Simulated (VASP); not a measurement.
A cell of NaBr (rock salt) near equilibrium:

```xyz
2
Lattice="0.0000 3.0091 3.0091 3.0091 0.0000 3.0091 3.0091 3.0091 0.0000" Properties=species:S:1:pos:R:3 pbc="T T T"
Na     0.0000     0.0000     0.0000
Br     3.0091     3.0091     3.0091
```

The numbers are results of PBE GGA, VASP's PBE PAW potentials (set 64) (plane waves; VASP 6.6.1), not measurements.

```
run               ΔE (meV/atom)   σxx   σyy   σzz  largest shear component, with its sign (GPa)  largest force (eV/Å)  gap (eV)
----------------  -------------  ----  ----  ----  --------------------------------------------  --------------------  --------
as it is                    0.0  0.14  0.14  0.14                                          0.00                 0.000      4.09
after one change            1.5  0.68  0.35  0.68                                          0.00                 0.000      4.14
```
Stress is in GPa, positive when the cell is compressed; gaps are those on the k-mesh, and 0.00 means metallic.

**Question.** Which change was made?
(A) shear strain γ_xz = -0.5 %
(B) biaxial strain of -1.0 % in the xz plane
(C) isotropic strain of +2.0 %
(D) atom 1 (Na) moved by 0.050 Å along y

**Answer.** B, biaxial strain of -1.0 % in the xz plane

The compound is NaBr in the rock salt structure.
